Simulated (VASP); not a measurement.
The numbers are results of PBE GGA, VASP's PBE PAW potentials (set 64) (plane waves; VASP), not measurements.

A VASP calculation is set up with these files.

### INCAR
```
! general
SYSTEM =Ga31As31Si
PREC   =Normal
ENCUT  =400
LREAL  =Auto
LASPH  =.TRUE.
ISYM   =0

! electronic loop
EDIFF  =1E-5
NELM   =100
NELMIN =4
ALGO   =Fast
LMAXMIX=4

! smearing
ISMEAR =0
SIGMA  =0.05

! functional
GGA    =PE

! spin
ISPIN  =2
MAGMOM =63*0.0317
NUPDOWN=2

! ions
IBRION =2
NSW    =70
ISIF   =2
EDIFFG =-0.03

! output
LWAVE  =.TRUE.
LCHARG =.FALSE.
LORBIT =10
```

### KPOINTS
```
Regular mesh
0
Gamma
  1 1 1
0 0 0
```

### POSCAR
```
Ga31As31Si
1.0
 11.5222104216   0.0000000000   0.0000000000
  0.0000000000  11.5222104216   0.0000000000
  0.0000000000   0.0000000000  11.5222104216
Ga As Si
31 31 1
Cart
  5.7611052108   0.0000000000   0.0000000000
  8.6416578162   2.8805526054   0.0000000000
  8.6416578162   0.0000000000   2.8805526054
  0.0000000000   0.0000000000   0.0000000000
  2.8805526054   2.8805526054   0.0000000000
  5.7611052108   5.7611052108   0.0000000000
  8.6416578162   8.6416578162   0.0000000000
  2.8805526054   0.0000000000   2.8805526054
  5.7850944529   2.9257888035   2.8474492949
  8.6123337907   5.7236349825   2.8508483469
  5.7611052108   0.0000000000   5.7611052108
  8.6455638455   2.8418379784   5.7257205026
  8.6416578162   0.0000000000   8.6416578162
  0.0000000000   5.7611052108   0.0000000000
  2.8805526054   8.6416578162   0.0000000000
  0.0000000000   2.8805526054   2.8805526054
  2.8805526054   5.7611052108   2.8805526054
  5.7611052108   8.6416578162   2.8805526054
  0.0000000000   0.0000000000   5.7611052108
  2.8805526054   2.8805526054   5.7611052108
  8.6416578162   8.6416578162   5.7611052108
  2.8805526054   0.0000000000   8.6416578162
  5.7611052108   2.8805526054   8.6416578162
  8.6416578162   5.7611052108   8.6416578162
  0.0000000000   8.6416578162   2.8805526054
  0.0000000000   5.7611052108   5.7611052108
  2.8805526054   8.6416578162   5.7611052108
  0.0000000000   2.8805526054   8.6416578162
  2.8805526054   5.7611052108   8.6416578162
  5.7611052108   8.6416578162   8.6416578162
  0.0000000000   8.6416578162   8.6416578162
  7.2013815135   1.4402763027   1.4402763027
 10.0819341189   4.3208289081   1.4402763027
 10.0819341189   1.4402763027   4.3208289081
  1.4402763027   1.4402763027   1.4402763027
  4.3208289081   4.3208289081   1.4402763027
  7.2013815135   7.2013815135   1.4402763027
 10.0819341189  10.0819341189   1.4402763027
  4.3208289081   1.4402763027   4.3208289081
 10.0819341189   7.2013815135   4.3208289081
  7.2013815135   1.4402763027   7.2013815135
 10.0819341189   4.3208289081   7.2013815135
 10.0819341189   1.4402763027  10.0819341189
  1.4402763027   7.2013815135   1.4402763027
  4.3208289081  10.0819341189   1.4402763027
  1.4402763027   4.3208289081   4.3208289081
  4.3208289081   7.2013815135   4.3208289081
  7.2013815135  10.0819341189   4.3208289081
  1.4402763027   1.4402763027   7.2013815135
  4.3208289081   4.3208289081   7.2013815135
  7.2013815135   7.2013815135   7.2013815135
 10.0819341189  10.0819341189   7.2013815135
  4.3208289081   1.4402763027  10.0819341189
  7.2013815135   4.3208289081  10.0819341189
 10.0819341189   7.2013815135  10.0819341189
  1.4402763027  10.0819341189   4.3208289081
  1.4402763027   7.2013815135   7.2013815135
  4.3208289081  10.0819341189   7.2013815135
  1.4402763027   4.3208289081  10.0819341189
  4.3208289081   7.2013815135  10.0819341189
  7.2013815135  10.0819341189  10.0819341189
  1.4402763027  10.0819341189  10.0819341189
  5.7498134446   5.8024238574   5.7846450867
```

POTCAR, in this order: Ga As Si (PBE.64 set). Program: vasp_gam.

Output

**OSZICAR**
```
...
RMM:  15    -0.254164880776E+03   -0.70323E-05   -0.31038E-05   455   0.103E-02
   1 F= -.25416488E+03 E0= -.25416488E+03  d E =-.254165E+03  mag=     2.0000
       N       E                     dE             d eps       ncg     rms          rms(c)
DAV:   1    -0.254254539226E+03   -0.89665E-01   -0.25892E+00   704   0.296E+00    0.614E-01
RMM:   2    -0.254270306121E+03   -0.15767E-01   -0.19739E-01   640   0.779E-01    0.189E-01
RMM:   3    -0.254272892961E+03   -0.25868E-02   -0.28816E-02   657   0.306E-01    0.107E-01
RMM:   4    -0.254273107710E+03   -0.21475E-03   -0.45612E-03   666   0.122E-01    0.608E-02
RMM:   5    -0.254273166727E+03   -0.59016E-04   -0.97406E-04   666   0.568E-02    0.267E-02
RMM:   6    -0.254273190558E+03   -0.23831E-04   -0.22544E-04   666   0.255E-02    0.154E-02
RMM:   7    -0.254273193903E+03   -0.33449E-05   -0.38932E-05   446   0.113E-02
   2 F= -.25427319E+03 E0= -.25427319E+03  d E =-.108313E+00  mag=     2.0000
       N       E                     dE             d eps       ncg     rms          rms(c)
DAV:   1    -0.254283695269E+03   -0.10505E-01   -0.11723E+00   672   0.199E+00    0.416E-01
RMM:   2    -0.254290786776E+03   -0.70915E-02   -0.88780E-02   640   0.526E-01    0.128E-01
RMM:   3    -0.254291936563E+03   -0.11498E-02   -0.12856E-02   655   0.207E-01    0.710E-02
RMM:   4    -0.254292027345E+03   -0.90781E-04   -0.19871E-03   661   0.822E-02    0.403E-02
RMM:   5    -0.254292056203E+03   -0.28859E-04   -0.44266E-04   666   0.385E-02    0.180E-02
RMM:   6    -0.254292066406E+03   -0.10203E-04   -0.96740E-05   558   0.171E-02    0.106E-02
RMM:   7    -0.254292068060E+03   -0.16532E-05   -0.17028E-05   408   0.751E-03
   3 F= -.25429207E+03 E0= -.25429207E+03  d E =-.127187E+00  mag=     2.0000
       N       E                     dE             d eps       ncg     rms          rms(c)
DAV:   1    -0.254306370537E+03   -0.14304E-01   -0.32067E-01   672   0.106E+00    0.217E-01
RMM:   2    -0.254307919082E+03   -0.15485E-02   -0.20853E-02   640   0.264E-01    0.703E-02
RMM:   3    -0.254308200962E+03   -0.28188E-03   -0.33877E-03   656   0.109E-01    0.416E-02
RMM:   4    -0.254308226210E+03   -0.25247E-04   -0.55661E-04   664   0.435E-02    0.274E-02
RMM:   5    -0.254308230955E+03   -0.47452E-05   -0.12199E-04   629   0.210E-02    0.113E-02
RMM:   6    -0.254308234020E+03   -0.30648E-05   -0.29651E-05   435   0.101E-02
   4 F= -.25430823E+03 E0= -.25430823E+03  d E =-.161660E-01  mag=     2.0000
       N       E                     dE             d eps       ncg     rms          rms(c)
DAV:   1    -0.254313106837E+03   -0.48759E-02   -0.41152E-01   656   0.120E+00    0.247E-01
RMM:   2    -0.254315107740E+03   -0.20009E-02   -0.26900E-02   640   0.299E-01    0.797E-02
RMM:   3    -0.254315475026E+03   -0.36729E-03   -0.43864E-03   656   0.124E-01    0.476E-02
RMM:   4    -0.254315507992E+03   -0.32966E-04   -0.72017E-04   664   0.495E-02    0.310E-02
RMM:   5    -0.254315514679E+03   -0.66866E-05   -0.15570E-04   638   0.240E-02    0.129E-02
RMM:   6    -0.254315518923E+03   -0.42444E-05   -0.40260E-05   471   0.115E-02
   5 F= -.25431552E+03 E0= -.25431551E+03  d E =-.234509E-01  mag=     2.0000
       N       E                     dE             d eps       ncg     rms          rms(c)
DAV:   1    -0.254324221315E+03   -0.87066E-02   -0.18964E-01   664   0.794E-01    0.133E-01
RMM:   2    -0.254324937971E+03   -0.71666E-03   -0.83800E-03   640   0.174E-01    0.521E-02
RMM:   3    -0.254325100118E+03   -0.16215E-03   -0.15231E-03   681   0.733E-02    0.353E-02
RMM:   4    -0.254325115397E+03   -0.15279E-04   -0.19731E-04   646   0.283E-02    0.248E-02
RMM:   5    -0.254325119666E+03   -0.42689E-05   -0.60050E-05   539   0.152E-02
   6 F= -.25432512E+03 E0= -.25432512E+03  d E =-.960074E-02  mag=     2.0000
       N       E                     dE             d eps       ncg     rms          rms(c)
DAV:   1    -0.254329207439E+03   -0.40920E-02   -0.83053E-01   640   0.166E+00    0.280E-01
RMM:   2    -0.254332343283E+03   -0.31358E-02   -0.36833E-02   640   0.364E-01    0.110E-01
RMM:   3    -0.254333065322E+03   -0.72204E-03   -0.67377E-03   683   0.154E-01    0.759E-02
RMM:   4    -0.254333132064E+03   -0.66742E-04   -0.86083E-04   652   0.593E-02    0.547E-02
RMM:   5    -0.254333150956E+03   -0.18892E-04   -0.26301E-04   644   0.319E-02    0.237E-02
RMM:   6    -0.254333160516E+03   -0.95601E-05   -0.63433E-05   525   0.156E-02
   7 F= -.25433316E+03 E0= -.25433316E+03  d E =-.176416E-01  mag=     2.0000
       N       E                     dE             d eps       ncg     rms          rms(c)
DAV:   1    -0.254338737094E+03   -0.55861E-02   -0.24417E-01   656   0.906E-01    0.142E-01
RMM:   2    -0.254339652991E+03   -0.91590E-03   -0.10511E-02   640   0.193E-01    0.558E-02
RMM:   3    -0.254339860210E+03   -0.20722E-03   -0.18928E-03   677   0.829E-02    0.397E-02
RMM:   4    -0.254339882364E+03   -0.22154E-04   -0.27036E-04   650   0.329E-02    0.281E-02
RMM:   5    -0.254339886902E+03   -0.45382E-05   -0.75246E-05   589   0.177E-02
   8 F= -.25433989E+03 E0= -.25433989E+03  d E =-.672639E-02  mag=     2.0000
       N       E                     dE             d eps       ncg     rms          rms(c)
DAV:   1    -0.254341610137E+03   -0.17278E-02   -0.16323E-01   664   0.741E-01    0.117E-01
RMM:   2    -0.254342224392E+03   -0.61426E-03   -0.70916E-03   640   0.159E-01    0.463E-02
RMM:   3    -0.254342368146E+03   -0.14375E-03   -0.12944E-03   675   0.686E-02    0.329E-02
RMM:   4    -0.254342384470E+03   -0.16324E-04   -0.18849E-04   646   0.275E-02    0.232E-02
RMM:   5    -0.254342388015E+03   -0.35454E-05   -0.52971E-05   485   0.148E-02
   9 F= -.25434239E+03 E0= -.25434239E+03  d E =-.922750E-02  mag=     2.0000
       N       E                     dE             d eps       ncg     rms          rms(c)
DAV:   1    -0.254342479321E+03   -0.94851E-04   -0.34662E-02   672   0.342E-01    0.537E-02
RMM:   2    -0.254342610988E+03   -0.13167E-03   -0.15235E-03   640   0.738E-02    0.216E-02
RMM:   3    -0.254342642918E+03   -0.31929E-04   -0.28303E-04   677   0.320E-02    0.156E-02
RMM:   4    -0.254342646481E+03   -0.35637E-05   -0.39912E-05   462   0.128E-02
  10 F= -.25434265E+03 E0= -.25434265E+03  d E =-.948597E-02  mag=     2.0000
       N       E                     dE             d eps       ncg     rms          rms(c)
DAV:   1    -0.254344933043E+03   -0.22901E-02   -0.76736E-02   688   0.523E-01    0.103E-01
RMM:   2    -0.254345320869E+03   -0.38783E-03   -0.50481E-03   640   0.130E-01    0.352E-02
RMM:   3    -0.254345403060E+03   -0.82192E-04   -0.86771E-04   674   0.536E-02    0.223E-02
RMM:   4    -0.254345407928E+03   -0.48673E-05   -0.11151E-04   620   0.203E-02    0.136E-02
RMM:   5    -0.254345409896E+03   -0.19685E-05   -0.29629E-05   429   0.104E-02
  11 F= -.25434541E+03 E0= -.25434541E+03  d E =-.276341E-02  mag=     2.0000
       N       E                     dE             d eps       ncg     rms          rms(c)
DAV:   1    -0.254345749585E+03   -0.34166E-03   -0.33480E-02   704   0.346E-01    0.687E-02
RMM:   2    -0.254345920886E+03   -0.17130E-03   -0.22391E-03   640   0.865E-02    0.234E-02
RMM:   3    -0.254345959017E+03   -0.38131E-04   -0.39153E-04   676   0.358E-02    0.150E-02
RMM:   4    -0.254345961168E+03   -0.21507E-05   -0.48680E-05   473   0.136E-02
  12 F= -.25434596E+03 E0= -.25434596E+03  d E =-.331469E-02  mag=     2.0000
       N       E                     dE             d eps       ncg     rms          rms(c)
DAV:   1    -0.254347150508E+03   -0.11915E-02   -0.40530E-02   672   0.378E-01    0.653E-02
RMM:   2    -0.254347320845E+03   -0.17034E-03   -0.21536E-03   640   0.861E-02    0.231E-02
RMM:   3    -0.254347355678E+03   -0.34833E-04   -0.35735E-04   665   0.355E-02    0.150E-02
RMM:   4    -0.254347358572E+03   -0.28936E-05   -0.50158E-05   493   0.137E-02
  13 F= -.25434736E+03 E0= -.25434736E+03  d E =-.139740E-02  mag=     2.0000
```

### OUTCAR
```
------------------------ aborting loop because EDIFF is reached ----------------------------------------
  FORCE on cell =-STRESS in cart. coord.  units (eV):
  Direction    XX          YY          ZZ          XY          YZ          ZX
  --------------------------------------------------------------------------------------
  Total        7.6832480      7.7168550      7.8198033     -0.2775304      0.0814712     -0.0817733
  in kB        8.0472599      8.0824591      8.1902848     -0.2906791      0.0853311     -0.0856475
  external PRESSURE =       8.1066679 kB  Pullay stress =       0.0000000 kB
  volume of cell :     1529.70
      direct lattice vectors                 reciprocal lattice vectors
    11.522210422  0.000000000  0.000000000     0.086788903  0.000000000  0.000000000
     0.000000000 11.522210422  0.000000000     0.000000000  0.086788903  0.000000000
     0.000000000  0.000000000 11.522210422     0.000000000  0.000000000  0.086788903
  FREE ENERGIE OF THE ION-ELECTRON SYSTEM (eV)
  ---------------------------------------------------
  free  energy   TOTEN  =      -254.3473585717 eV

  energy  without entropy=     -254.3473542770  energy(sigma->0) =     -254.34735642

 total charge

# of ion       s       p       d       tot
------------------------------------------
    1        1.081   1.109   0.122   2.312
    2        1.079   1.141   0.127   2.347
    3        1.079   1.140   0.127   2.346
    4        1.077   1.128   0.124   2.329
    5        1.082   1.113   0.121   2.316
    6        1.075   1.139   0.125   2.339
    7        1.082   1.113   0.121   2.316
    8        1.082   1.110   0.121   2.313
    9        1.130   0.962   0.092   2.183
   10        1.129   0.962   0.092   2.184
   11        1.075   1.137   0.125   2.338
   12        1.128   0.971   0.093   2.192
   13        1.082   1.113   0.121   2.316
   14        1.081   1.108   0.122   2.311
   15        1.078   1.130   0.125   2.334
   16        1.080   1.140   0.127   2.346
   17        1.079   1.121   0.123   2.323
   18        1.079   1.122   0.123   2.323
   19        1.081   1.109   0.122   2.312
   20        1.079   1.122   0.123   2.323
   21        1.079   1.122   0.123   2.323
   22        1.078   1.131   0.125   2.335
   23        1.079   1.121   0.122   2.323
   24        1.079   1.121   0.122   2.323
   25        1.082   1.110   0.121   2.313
   26        1.075   1.137   0.125   2.338
   27        1.078   1.124   0.123   2.325
   28        1.082   1.112   0.121   2.315
   29        1.078   1.124   0.123   2.324
   30        1.078   1.124   0.123   2.324
   31        1.078   1.131   0.125   2.334
   32        1.214   1.574   0.025   2.813
   33        1.214   1.574   0.025   2.813
   34        1.215   1.574   0.025   2.813
   35        1.210   1.586   0.024   2.820
   36        1.216   1.566   0.024   2.806
   37        1.216   1.566   0.024   2.806
   38        1.210   1.586   0.024   2.820
   39        1.216   1.566   0.024   2.806
   40        1.216   1.566   0.024   2.806
   41        1.215   1.567   0.024   2.807
   42        1.215   1.567   0.024   2.807
   43        1.210   1.586   0.024   2.820
   44        1.212   1.581   0.024   2.816
   45        1.212   1.581   0.024   2.816
   46        1.213   1.591   0.024   2.828
   47        1.216   1.558   0.028   2.803
   48        1.213   1.591   0.024   2.828
   49        1.212   1.581   0.024   2.816
   50        1.216   1.559   0.028   2.803
   51        1.216   1.559   0.028   2.803
   52        1.212   1.581   0.024   2.817
   53        1.212   1.581   0.024   2.817
   54        1.213   1.590   0.024   2.828
   55        1.212   1.581   0.024   2.817
   56        1.222   1.555   0.023   2.800
   57        1.210   1.586   0.024   2.820
   58        1.210   1.586   0.024   2.820
   59        1.222   1.555   0.023   2.801
   60        1.210   1.587   0.024   2.821
   61        1.222   1.556   0.023   2.801
   62        1.213   1.584   0.024   2.821
   63        0.839   0.727   0.000   1.566
--------------------------------------------------
tot         72.077  83.893   4.487 160.457

 magnetization (x)

# of ion       s       p       d       tot
------------------------------------------
    1        0.007   0.002   0.002   0.012
    2        0.025   0.001   0.001   0.027
    3        0.025   0.001   0.001   0.027
    4        0.016   0.003  -0.000   0.019
    5        0.008   0.003   0.000   0.011
    6        0.020   0.002  -0.000   0.022
    7        0.008   0.003   0.000   0.011
    8        0.008   0.003   0.000   0.011
    9        0.016   0.028   0.000   0.045
   10        0.016   0.028   0.001   0.045
   11        0.020   0.002  -0.000   0.022
   12        0.013   0.025   0.000   0.039
   13        0.008   0.003   0.000   0.011
   14        0.007   0.002   0.002   0.012
   15        0.017   0.001   0.001   0.018
   16        0.025   0.001   0.001   0.027
   17        0.026   0.001   0.001   0.028
   18        0.026   0.001   0.001   0.028
...
```
(Selected blocks of OUTCAR.)

**CONTCAR**
```
Ga31As31Si
   1.00000000000000
    11.5222104216000005    0.0000000000000000    0.0000000000000000
     0.0000000000000000   11.5222104216000005    0.0000000000000000
     0.0000000000000000    0.0000000000000000   11.5222104216000005
  Ga              As              Si
    31    31     1
Direct
     0.4972622791174131    0.0008678510872975    0.0008625744858314
     0.7504154634598234    0.2495004138153848    0.9975447794088711
     0.7499736835332799    0.9978863580209614    0.2495120079455475
     0.0006805976423374    0.9992876672744134    0.9993813375954249
     0.2504629782008726    0.2489230305809381    0.0002022630195214
     0.4999802118277571    0.5000020849301574    0.9989379822460741
     0.7510874789829172    0.7493807876193893    0.0002346466299668
     0.2507751765147000    0.0008054530948588    0.2493140835710214
     0.5008536302533642    0.2480767581727133    0.2465134252189937
     0.7521570999934282    0.4991567058382681    0.2463992807840610
     0.5000905820191938    0.9993068710221453    0.4989927187277333
     0.7542392599142068    0.2453341679180649    0.5013886746021179
     0.7510224277906176    0.0001837895700976    0.7492916748533742
     0.9992180229566781    0.5027123323028463    0.0008837958034450
     0.2492036234655933    0.7508073525630194    0.0012141645297595
     0.0020775420532960    0.2499876422043762    0.2496162197822656
     0.2510251165964355    0.5000008305907776    0.2529622872660875
     0.5000142595322813    0.7490838904945637    0.2529023008284421
     0.9993026425846822    0.0007598666151735    0.5026762759892146
     0.2512225093372087    0.2531831679136954    0.4998006374159313
     0.7469777403377864    0.7489749920513906    0.4997698420697175
     0.2492446536898617    0.0011278639521797    0.7506788850623994
     0.5000158924473560    0.2533504368856356    0.7490830914464646
     0.7467401395544534    0.4998884407617080    0.7491193125985240
     0.9991459765826629    0.7492555883418176    0.2493206521938142
     0.0005638930404817    0.4996288994820356    0.4990089586395970
     0.2485637706857390    0.7513367915680986    0.5031618506942590
     0.9996232499626427    0.2490935896398963    0.7491543326029296
     0.2485235133118409    0.5033594445548953    0.7511842499233068
     0.4966510470071178    0.7516161898476208    0.7512517035132963
     0.9989258186428670    0.7506952866886887    0.7507246368588866
     0.6279743470792289    0.1245417941468256    0.1242063128360416
     0.8754873124214536    0.3719065761816606    0.1241843125877108
     0.8756557993731231    0.1242794285967579    0.3718193542550539
     0.1256276276004483    0.1245857612277105    0.1245661268579029
     0.3764992772997363    0.3762123890164698    0.1262491688400728
     0.6237832251896289    0.6234435542114041    0.1263039585497769
     0.8753894467128654    0.8743277990120637    0.1245289360399418
     0.3773793361807778    0.1275433486362998    0.3756784023314362
     0.8725041646130998    0.6226085980507006    0.3757024867165402
     0.6235557683301912    0.1263512120589295    0.6233941575400659
     0.8732610788661466    0.3762388274975061    0.6230700764035808
     0.8755978544839322    0.1244138592137465    0.8740930644672710
     0.1259660113182515    0.6247000285469096    0.1264344562161586
     0.3752995262542083    0.8740735835283014    0.1263632147185202
     0.1251803535450972    0.3749451472449261    0.3748126281779924
     0.3778041832411971    0.6222856424624349    0.3814805552388771
     0.6250260712163745    0.8748735650424474    0.3748234509252509
     0.1262994535617452    0.1263778242680521    0.6244463106193844
     0.3777971827768474    0.3816634471325717    0.6221920809921034
     0.6186093190681208    0.6224820690298241    0.6223767673667063
     0.8737868791111381    0.8737860932023844    0.6244659268576329
     0.3753761806082883    0.1263123669698535    0.8738108244164603
     0.6249764877198941    0.3750011347609530    0.8750498604740364
     0.8737360610778248    0.6245425540488572    0.8738279430794473
     0.1245498771942189    0.8754438933483416    0.3755419210862915
     0.1237188031809606    0.6254879164956916    0.6252999915289745
     0.3743541077447421    0.8762116301661174    0.6253287120024857
     0.1245035837666978    0.3756627345830649    0.8753514941220317
     0.3742614264852668    0.6257567898390877    0.8759032440470623
     0.6243652607877457    0.8754704951867101    0.8754600924215578
     0.1252736004283893    0.8747139326487510    0.8747168180722956
     0.5042561117234658    0.4960814582415302    0.4959497039044592
```

The supercell is sampled at Γ alone, which is coarse: total energies, pressure and levels can be off, energies of defects by several tenths of an eV.

The cell is a supercell with a defect, built from GaAs (zinc blende): Si_Ga-vac_As, neutral. NUPDOWN holds it in a high-spin state with two unpaired electrons. The highest filled spin-up level (2.79 eV) ends above the lowest empty spin-down level (2.62 eV), so this is not the ground state, and its energy and geometry belong to the forced spin state.
